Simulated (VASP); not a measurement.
# Ti2Si13Sn in VASP: notebook, part 2 of 2

VASP 6.6.1. The steps go on from the part before.

### Step 3. Single point, PBE

Contents of INCAR:

```
SYSTEM = Ti2Si13Sn
PREC = Accurate
ENCUT = 520
EDIFF = 1E-6
ISMEAR = -1
SIGMA = 0.05
LREAL = Auto
LASPH = .TRUE.
NELM = 100
ALGO = Normal
ISIF = 2
LWAVE = .FALSE.
LCHARG = .FALSE.
GGA = PE
ISYM = 0
NBANDS = 59
```

Contents of KPOINTS:

```
Automatic mesh
0
Gamma
  1 1 1
  0.25 0.25 0.25
```

Contents of POSCAR:

```
Ti2Si13Sn
1.0
    6.7816700000     -0.0349430000      0.1121080000
   -0.0349430000      6.4658950000      0.1319420000
    0.1121080000      0.1319420000      6.4600740000
Si Ti Sn
13 2 1
Direct
    0.8155869390      0.8088679220      0.1792984923
    0.0609508061      0.2342549411      0.1063645496
    0.1917739143      0.4926486311      0.8124239079
    0.7203067587      0.1704417196      0.1603008617
    0.3172099042      0.8306921162      0.5009721333
    0.3995541015      0.6455113492      0.0672569278
    0.4747926295      0.3421694617      0.3463936210
    0.8795513100      0.5887277241      0.6992202177
    0.6331740389      0.6516249890      0.4638950607
    0.1640082938      0.5290751155      0.3473556385
    0.3886089194      0.2068892536      0.6802001725
    0.3526461268      0.0411699023      0.1679089913
    0.6153675069      0.4026617891      0.8769833562
    0.1545095416      0.8914253995      0.8463566817
    0.6129545297      0.9255734825      0.8751915036
    0.9065736161      0.0488702477      0.5142146679
```

Potentials or basis: VASP PAW PBE potentials, release 64 (Si, Ti_sv, Sn_d).

Launch:

```bash
cat potpaw_PBE.64/Si/POTCAR potpaw_PBE.64/Ti_sv/POTCAR potpaw_PBE.64/Sn_d/POTCAR > POTCAR
mpirun -np 1 vasp_std > vasp.out
```

OUTCAR:

```text
SYSTEM = Ti2Si13Sn
   PREC = Accurate
   ENCUT = 520
   EDIFF = 1E-6
   ISMEAR = -1
   LREAL = Auto
   LASPH = .TRUE.
   NELM = 100
   ISIF = 2
   GGA = PE
   ISYM = 0

 ion  position               nearest neighbor table
   1  0.816  0.809  0.179-   9 2.37   4 2.43  15 2.53  16 2.80   6 3.12
   2  0.061  0.234  0.106-   4 2.35  12 2.39   3 2.60  10 2.61  14 2.90  16 3.00
   3  0.192  0.493  0.812-   8 2.35   6 2.44  11 2.46   2 2.60  14 2.61  13 2.98   5 3.01  10 3.02

   4  0.720  0.170  0.160-   7 2.34   2 2.35   1 2.43  13 2.45  15 2.60  12 2.62  16 2.74
   5  0.317  0.831  0.501-   9 2.46  10 2.46  12 2.50  14 2.50  11 2.78   3 3.01   6 3.13  16 3.14

   6  0.400  0.646  0.067-   3 2.44  10 2.46  13 2.49  15 2.56   7 2.68  12 2.69  14 2.71   9 3.06
                             1 3.12   5 3.13
   7  0.475  0.342  0.346-   4 2.34  11 2.35   9 2.42  10 2.44  12 2.45   6 2.68
   8  0.880  0.589  0.699-   9 2.33   3 2.35  13 2.38  14 2.90  10 2.97  16 3.16
   9  0.633  0.652  0.464-   8 2.33   1 2.37   7 2.42   5 2.46  13 3.06   6 3.06  16 3.19
  10  0.164  0.529  0.347-   7 2.44   5 2.46   6 2.46   2 2.61   8 2.97   3 3.02
  11  0.389  0.207  0.680-   7 2.35  13 2.41   3 2.46  15 2.69  14 2.73   5 2.78
  12  0.353  0.041  0.168-   2 2.39   7 2.45   5 2.50   4 2.62  15 2.68   6 2.69  14 2.72
  13  0.615  0.403  0.877-   8 2.38  11 2.41   4 2.45   6 2.49   3 2.98   9 3.06
  14  0.155  0.891  0.846-   5 2.50   3 2.61   6 2.71  12 2.72  11 2.73   2 2.90   8 2.90  16 2.93

  15  0.613  0.926  0.875-   1 2.53   6 2.56   4 2.60  12 2.68  11 2.69  16 3.09
  16  0.907  0.049  0.514-   4 2.74   1 2.80  14 2.93   2 3.00  15 3.09   5 3.14   8 3.16   9 3.19

IMPORTANT INFORMATION: All symmetrisations will be switched off!
NOSYMM: (Re-)initialisation of all symmetry stuff for point group C_1.

----------------------------------------------------------------------------------------

                                     Primitive cell

  volume of cell :     283.0632

  direct lattice vectors                    reciprocal lattice vectors
     6.781670000 -0.034943000  0.112108000     0.147503286  0.000849726 -0.002577124
    -0.034943000  6.465895000  0.131942000     0.000849726  0.154727010 -0.003174925
     0.112108000  0.131942000  6.460074000    -0.002577124 -0.003174925  0.154906557

[... 116 lines left out ...]
   LEPSILON=     F    determine dielectric tensor
   LRPA    =     F    only Hartree local field effects (RPA)
 non-spin polarized calculation
  energy-cutoff  :      520.00
  volume of cell :      283.06
 maximum number of plane-waves:      7631
 NGX is ok and might be reduce to    50
   NGX = 25   NGY = 25   NGZ = 23

 number of electron      89.9999990 magnetization

 Free energy of the ion-electron system (eV)
  ---------------------------------------------------
  ext. energy  EPLUGINS =         0.00000000
  ---------------------------------------------------
  free energy    TOTEN  =       -88.35058039 eV

  energy without entropy =      -88.34117550  energy(sigma->0) =      -88.34587795

 E-fermi :   7.8183     XC(G=0): -10.4586

 val. band max:        7.5776871409   @ k =   0.2500   0.2500   0.2500
 cond. band min:       8.0590774653   @ k =   0.2500   0.2500   0.2500
 fundamental gap:      0.4813903244
 Fermi energy:         7.8183247455

 k-point     1 :       0.2500    0.2500    0.2500
  band No.  band energies     occupation
      1     -49.3623      2.00000
      2     -49.1578      2.00000
      3     -25.7322      2.00000
      4     -25.6656      2.00000
      5     -25.5481      2.00000
      6     -25.5022      2.00000
[... 49 lines left out ...]
     56      10.0343      0.00000
     57      10.3985      0.00000
 [bands above 57 left out]

------------------------ aborting loop because EDIFF is reached ----------------------------------------

  FORCE on cell =-STRESS in cart. coord.  units (eV):
  Direction    XX          YY          ZZ          XY          YZ          ZX
  --------------------------------------------------------------------------------------
  -------------------------------------------------------------------------------------
  Total        1.3475724     -5.1476100      0.1250912      6.5649646      4.7927754      8.0948780
  in kB        7.6274483    -29.1361937      0.7080339     37.1586192     27.1277798     45.8181433
  external PRESSURE =      -6.9335705 kB  Pullay stress =       0.0000000 kB

 VOLUME and BASIS-vectors are now :
 -----------------------------------------------------------------------------
  energy-cutoff  :      520.00
  volume of cell :      283.06
      direct lattice vectors                 reciprocal lattice vectors
     6.781670000 -0.034943000  0.112108000     0.147503286  0.000849726 -0.002577124
    -0.034943000  6.465895000  0.131942000     0.000849726  0.154727010 -0.003174925
     0.112108000  0.131942000  6.460074000    -0.002577124 -0.003174925  0.154906557

 POSITION                                       TOTAL-FORCE (eV/Angst)
 -----------------------------------------------------------------------------------
      5.52288      5.22521      1.35644         0.392869     -0.400401     -0.217534
      0.41709      1.52657      0.72486         0.570494      0.713058      0.011626
      1.37441      3.28591      5.33482         0.600763     -0.417835      0.461980
      4.89690      1.09804      1.13880         0.219719      0.145873     -0.295986
      2.17835      5.42618      3.38148         0.219609     -0.040401      0.151020
      2.69463      4.16872      0.56445         0.109216     -0.503766     -0.621249
[... 8 lines left out ...]
      4.22263      6.07872      5.84464        -0.117815      0.277077     -0.345290
      6.20402      0.35216      3.42995         0.449452      0.032527      0.426870
 -----------------------------------------------------------------------------------
    total drift:                               -0.009816     -0.005028     -0.004624

  FREE ENERGIE OF THE ION-ELECTRON SYSTEM (eV)
  ---------------------------------------------------
  free  energy   TOTEN  =       -88.3505803939 eV

  energy  without entropy=      -88.3411755041  energy(sigma->0) =      -88.34587795
```

stdout:

```text
POSCAR found type information on POSCAR SiTiSn
 POSCAR found :  3 types and      16 ions
 scaLAPACK will be used
 LDA part: xc-table for (Slater+PW92), standard interpolation
 POSCAR, INCAR and KPOINTS ok, starting setup
 FFT: planning ... GRIDC
 FFT: planning ... GRID_SOFT
 FFT: planning ... GRID
 WAVECAR not read
 entering main loop
```

Run time: 74 s. Hardware: 1 thread of Intel Xeon 8259CL, shared host; peak memory 0.32 GiB.

Results:

```yaml
Free_energy: -88.3506 eV
Pressure: -0.7 GPa
Largest_force: 0.913 eV/Å
```

Forces on the atoms (eV/Å):
```
Si   0.393 -0.400 -0.218
Si   0.570  0.713  0.012
Si   0.601 -0.418  0.462
Si   0.220  0.146 -0.296
Si   0.220 -0.040  0.151
Si   0.109 -0.504 -0.621
Si  -0.264  0.793  0.221
Si  -0.303  0.363 -0.026
Si  -0.212  0.146 -0.010
Si  -0.503 -0.066 -0.390
Si  -0.251 -0.508  0.628
Si  -0.093 -0.695  0.227
Si  -0.267 -0.008  0.133
Ti  -0.552  0.167 -0.354
Ti  -0.118  0.277 -0.345
Sn   0.449  0.033  0.427
```

Stress tensor (GPa, compression positive):
```
 0.76  3.72  4.58
 3.72 -2.91  2.71
 4.58  2.71  0.07
```

Levels at points of the mesh, in eV from the Fermi level:
| k point | band 42 | band 43 | band 44 | band 45 | band 46 | band 47 | band 48 | band 49 |
| --- | --- | --- | --- | --- | --- | --- | --- | --- |
| (0.25, 0.25, 0.25) | -0.99 | -0.89 | -0.60 | -0.24 | 0.24 | 0.54 | 0.62 | 0.88 |

Caveat: the k points lie up to 0.97 Å⁻¹ apart; the atoms stand as in a frame of molecular dynamics; spin-orbit coupling is left out, which moves the levels of the heavy elements.

### Step 4. Molecular dynamics, PBE

Contents of INCAR:

```
SYSTEM = Ti2Si13Sn
PREC = Normal ; ENCUT = 350
EDIFF = 1E-5 ; ISMEAR = -1
SIGMA = 0.206 ; LREAL = Auto
LASPH = .TRUE. ; NELM = 120
ALGO = Normal ; ISIF = 2
LWAVE = .FALSE. ; LCHARG = .FALSE.
GGA = PE ; ISYM = -1
IBRION = 0 ; NSW = 40
POTIM = 3.0 ; TEBEG = 2390.0
TEEND = 2390.0 ; NELMIN = 4
RANDOM_SEED = 27483 0 0 ; MDALGO = 3
LANGEVIN_GAMMA = 30 30 30 ; GGA_COMPAT = .FALSE.
MAXMIX = 40
```

Contents of KPOINTS:

```
explicit points
1
Reciprocal
  0.25000000   0.25000000   0.25000000 1
```

Contents of POSCAR:

```
Ti2Si13Sn
1.0
    6.7816700000     -0.0349430000      0.1121080000
   -0.0349430000      6.4658950000      0.1319420000
    0.1121080000      0.1319420000      6.4600740000
Si Ti Sn
13 2 1
Direct
    0.5281010463      0.5598633614      0.2585448072
    0.0696513407      0.9150942649      0.2168383364
    0.6896491722      0.2080336582      0.0171849518
    0.5351874590      0.9269677858      0.3835287727
    0.2093188737      0.6810640494      0.4027391280
    0.1724783781      0.3371086329      0.1774934093
    0.2460682984      0.1280321647      0.4834017014
    0.5652348291      0.6184432808      0.8841630126
    0.4566780096      0.3514137217      0.6364584708
    0.8698768524      0.6067095443      0.0906851521
    0.3768661887      0.2144652819      0.9381883915
    0.3257187769      0.8257288201      0.9305801763
    0.0627912673      0.5350919423      0.7500108371
    0.0415359863      0.0291442793      0.8477970425
    0.6240591002      0.0172837223      0.7412530624
    0.8259211505      0.3213843475      0.4871455493
```

Launch:

```bash
cat potpaw_PBE.64/Si/POTCAR potpaw_PBE.64/Ti_sv/POTCAR potpaw_PBE.64/Sn_d/POTCAR > POTCAR
mpirun -np 1 vasp_std > vasp.out
```

It took 3.8 min on 1 thread of Intel Xeon Platinum 8488C (Sapphire Rapids), shared host; peak memory 0.2 GiB.

The path:
```csv
step,potential energy change (eV),largest force (eV/Å),pressure (GPa),volume (Å³),temperature (K)
1,0.0000,4.1305,5.69,283.06,2272
2,-0.0969,4.2945,5.57,283.06,1965
3,-0.1358,4.3654,5.53,283.06,1717
4,-0.2708,4.1733,5.29,283.06,1840
5,-0.3096,3.7035,5.22,283.06,2006
6,-0.3528,3.1360,5.01,283.06,2178
7,-0.3615,3.0770,4.75,283.06,2358
8,-0.4867,3.5312,4.33,283.06,2488
9,-0.6016,3.8192,3.79,283.06,2663
10,-0.7209,3.5075,3.29,283.06,3021
11,-0.7288,2.8276,3.11,283.06,3254
12,-0.4920,3.0128,3.56,283.06,2812
13,-0.2244,3.6966,4.11,283.06,2246
14,0.1488,4.3488,4.87,283.06,2037
15,0.4175,4.1977,5.31,283.06,1851
16,0.6545,4.2929,5.70,283.06,1640
17,0.5569,4.1114,5.44,283.06,1990
18,0.3346,4.1860,5.03,283.06,2209
19,0.1282,4.5741,4.56,283.06,2263
20,0.0977,5.2488,4.41,283.06,2163
21,-0.1136,5.2946,3.98,283.06,2442
22,-0.3363,4.8901,3.51,283.06,2862
23,-0.5147,4.2773,3.11,283.06,3013
24,-0.4670,3.7351,3.18,283.06,3074
25,-0.4277,4.4994,3.38,283.06,2614
26,-0.3781,4.8575,3.62,283.06,2084
27,-0.3683,4.8601,3.73,283.06,1946
28,-0.5663,4.2850,3.55,283.06,1983
29,-0.9053,3.6747,2.95,283.06,2017
30,-1.1968,3.4616,2.31,283.06,2126
31,-1.5062,3.0897,1.66,283.06,2146
32,-1.8211,2.4860,1.01,283.06,2064
33,-1.9993,2.2751,0.68,283.06,2100
34,-2.0392,2.1125,0.51,283.06,2420
35,-1.9169,2.3491,0.75,283.06,2527
36,-1.6876,3.1690,1.18,283.06,2397
37,-1.3873,3.7061,1.70,283.06,2197
38,-1.0999,4.0839,2.26,283.06,1951
39,-0.8794,4.1945,2.73,283.06,1988
40,-0.6675,4.5084,3.27,283.06,1985
```

Caveat: spin-orbit coupling is left out, which moves the levels of the heavy elements.

### Step 5. Summary

| task | cell | cutoff (eV) | smearing | mended | pressure (GPa) | largest force (eV/Å) |
| --- | --- | --- | --- | --- | --- | --- |
| single point | as given, atomic positions A | 520 | fermi-dirac 0.05 eV | - | -1.1 | 1.24 |
| single point | as given, atomic positions B | 520 | fermi-dirac 0.05 eV | - | -0.7 | 0.91 |
| molecular dynamics | as given, atomic positions C | 350 | fermi-dirac 0.206 eV | yes | - | - |

Alike in all rows: level PBE; potentials or basis VASP PAW PBE potentials, release 64 (Si, Ti_sv, Sn_d); no spin polarisation; k mesh 1 × 1 × 1, shifted.

Caveats: some runs use coarse meshes; spin-orbit coupling is left out, which moves the levels of the heavy elements; the atoms stand as in a frame of molecular dynamics (at least some runs).

Total energies depend on the potentials used, so only differences within one code and one set of settings carry meaning.
